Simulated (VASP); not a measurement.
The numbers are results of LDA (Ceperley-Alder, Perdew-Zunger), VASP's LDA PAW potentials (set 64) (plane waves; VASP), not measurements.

Input for VASP

INCAR:
```
IBRION=8   ! DFPT with symmetry
LREAL=.FALSE.
PREC=Accurate
ALGO=Normal   ! blocked Davidson
LMAXMIX=4
LCHARG=.FALSE.
ISIF=2   ! forces and stress, cell fixed
NSW=1   ! most ionic steps
SIGMA=0.01   ! width (eV)
ENCUT=300
ISMEAR=0
LEPSILON=.TRUE.
EDIFF=1E-8   ! SCF stop (eV)
SYSTEM=GeS
LASPH=.TRUE.
LWAVE=.FALSE.
NELM=100   ! most electronic steps
```

**KPOINTS**
```
Automatic mesh
0
Gamma
2 4 3
0 0 0
```

File POSCAR:
```
GeS
1
   10.7807500000     0.0000000000     0.0000000000
    0.0000000000     3.6031400000     0.0000000000
    0.0000000000     0.0000000000     4.5231300000
Ge S
4 4
Direct
  0.8722500000   0.2500000000   0.3668900000
  0.1277500000   0.7500000000   0.6331100000
  0.6277500000   0.7500000000   0.8668900000
  0.3722500000   0.2500000000   0.1331100000
  0.6548300000   0.2500000000   0.5147900000
  0.3451700000   0.7500000000   0.4852100000
  0.8451700000   0.7500000000   0.0147900000
  0.1548300000   0.2500000000   0.9852100000
```

POTCAR, in this order: Ge_d S (LDA.64 set). Program: vasp_std.

What VASP printed:

File OUTCAR:
```
 ion  position               nearest neighbor table
   1  0.872  0.250  0.367-   7 2.42   7 2.42   5 2.44
   2  0.128  0.750  0.633-   8 2.42   8 2.42   6 2.44
   3  0.628  0.750  0.867-   5 2.42   5 2.42   7 2.44
   4  0.372  0.250  0.133-   6 2.42   6 2.42   8 2.44
   5  0.655  0.250  0.515-   3 2.42   3 2.42   1 2.44
   6  0.345  0.750  0.485-   4 2.42   4 2.42   2 2.44
   7  0.845  0.750  0.015-   1 2.42   1 2.42   3 2.44
   8  0.155  0.250  0.985-   2 2.42   2 2.42   4 2.44
  LATTYP: Found a simple orthorhombic cell.
 ALAT       =     3.6031400000
 B/A-ratio  =     1.2553300732
 C/A-ratio  =     2.9920430513
 Subroutine PRICEL returns:
 Original cell was already a primitive cell.
 Subroutine GETGRP returns: Found  8 space group operations
The static configuration has the point symmetry S_2 .
 The point group associated with its full space group is D_2h.
The dynamic configuration has the point symmetry S_2 .
 Subroutine INISYM returns: Found  8 space group operations
 Subroutine IBZKPT returns following result:
 Found     12 irreducible k-points:

 Following reciprocal coordinates:
            Coordinates               Weight
...
```

File OUTCAR:
```


 HEAD OF MICROSCOPIC STATIC DIELECTRIC TENSOR (INDEPENDENT PARTICLE, excluding Hartree and local field effects)
 ------------------------------------------------------
          13.850360     0.000000     0.000000
           0.000000    13.124214     0.000000
           0.000000     0.000000    13.628925
 ------------------------------------------------------

 MACROSCOPIC STATIC DIELECTRIC TENSOR (including local field effects in DFT)
 ------------------------------------------------------
          12.467890     0.000000     0.000000
           0.000000    12.107715     0.000000
           0.000000     0.000000    12.217024
 ------------------------------------------------------

 PIEZOELECTRIC TENSOR (including local field effects)  for field in x, y, z        (e  Angst)
          XX          YY          ZZ          XY          YZ          ZX
  --------------------------------------------------------------------------------
  x     0.00000     0.00000     0.00000     0.00000     0.00000     0.00000
  y     0.00000     0.00000     0.00000     0.00000     0.00000     0.00000
  z     0.00000     0.00000     0.00000     0.00000     0.00000     0.00000

 PIEZOELECTRIC TENSOR (including local field effects)  for field in x, y, z        (C/m^2)
          XX          YY          ZZ          XY          YZ          ZX
  --------------------------------------------------------------------------------
  x     0.00000     0.00000     0.00000     0.00000     0.00000     0.00000
  y     0.00000     0.00000     0.00000     0.00000     0.00000     0.00000
  z     0.00000     0.00000     0.00000     0.00000     0.00000     0.00000

 BORN EFFECTIVE CHARGES (including local field effects) (in |e|, cummulative output)
 ---------------------------------------------------------------------------------
 ion    1
    1     2.42174     0.00000     0.16951
    2     0.00000     2.88509     0.00000
    3    -0.91754     0.00000     2.30504
 ion    2
    1     2.42174     0.00000     0.16951
    2     0.00000     2.88509     0.00000
    3    -0.91754     0.00000     2.30504
 ion    3
    1     2.42174     0.00000    -0.16951
    2     0.00000     2.88509     0.00000
    3     0.91754     0.00000     2.30504
 ion    4
    1     2.42174     0.00000    -0.16951
    2     0.00000     2.88509     0.00000
    3     0.91754     0.00000     2.30504
 ion    5
    1    -2.42174     0.00000     0.97694
    2     0.00000    -2.88509     0.00000
    3     1.02836     0.00000    -2.30504
 ion    6
    1    -2.42174     0.00000     0.97694
    2     0.00000    -2.88509     0.00000
    3     1.02836     0.00000    -2.30504
 ion    7
    1    -2.42174     0.00000    -0.97694
    2     0.00000    -2.88509     0.00000
    3    -1.02836     0.00000    -2.30504
 ion    8
    1    -2.42174     0.00000    -0.97694
    2     0.00000    -2.88509     0.00000
    3    -1.02836     0.00000    -2.30504

   1 f  =    9.835524 THz    61.798420 2PiTHz  328.077769 cm-1    40.676441 meV

   2 f  =    8.577266 THz    53.892552 2PiTHz  286.106799 cm-1    35.472706 meV

   3 f  =    8.301517 THz    52.159968 2PiTHz  276.908790 cm-1    34.332299 meV

   4 f  =    8.171752 THz    51.344633 2PiTHz  272.580308 cm-1    33.795636 meV

   5 f  =    8.161944 THz    51.283008 2PiTHz  272.253156 cm-1    33.755074 meV

   6 f  =    7.510828 THz    47.191924 2PiTHz  250.534255 cm-1    31.062275 meV

   7 f  =    7.466484 THz    46.913302 2PiTHz  249.055097 cm-1    30.878883 meV

   8 f  =    7.277141 THz    45.723626 2PiTHz  242.739297 cm-1    30.095824 meV

   9 f  =    6.744173 THz    42.374887 2PiTHz  224.961386 cm-1    27.891645 meV

  10 f  =    6.590132 THz    41.407020 2PiTHz  219.823137 cm-1    27.254583 meV

  11 f  =    6.578411 THz    41.333375 2PiTHz  219.432170 cm-1    27.206109 meV

  12 f  =    6.511337 THz    40.911940 2PiTHz  217.194839 cm-1    26.928716 meV

  13 f  =    3.639923 THz    22.870313 2PiTHz  121.414776 cm-1    15.053507 meV

  14 f  =    3.183334 THz    20.001474 2PiTHz  106.184577 cm-1    13.165204 meV

  15 f  =    3.050211 THz    19.165041 2PiTHz  101.744090 cm-1    12.614654 meV

  16 f  =    2.766030 THz    17.379479 2PiTHz   92.264828 cm-1    11.439376 meV

  17 f  =    2.696617 THz    16.943344 2PiTHz   89.949460 cm-1    11.152307 meV

  18 f  =    2.620256 THz    16.463553 2PiTHz   87.402325 cm-1    10.836502 meV

  19 f  =    1.106808 THz     6.954281 2PiTHz   36.919149 cm-1     4.577389 meV

  20 f  =    0.972456 THz     6.110123 2PiTHz   32.437650 cm-1     4.021754 meV

  21 f  =    0.461573 THz     2.900146 2PiTHz   15.396405 cm-1     1.908910 meV

  22 f/i=    0.020284 THz     0.127450 2PiTHz    0.676611 cm-1     0.083889 meV

  23 f/i=    0.031257 THz     0.196397 2PiTHz    1.042637 cm-1     0.129270 meV
...
```
(Selected blocks of OUTCAR.)

At this cut-off the stress carries a Pulay error, which pulls relaxed volumes low. The dielectric response may not be converged in the k-mesh; for small gaps it tends to come out too large.

The structure comes from a computed database's GeS entry, a phase known from measurement. The cell was not relaxed at this level. The k-mesh is coarse (spacing up to 0.46 per Å, 2π included), so the numbers may not be converged in it. The run is one of a series of settings (EDIFF = 1E-8, GGA removed, IBRION = 8, LEPSILON = .TRUE., NSW = 1, POTCAR Ge_d S (LDA.64 set) against the base run), some of them coarse on purpose.
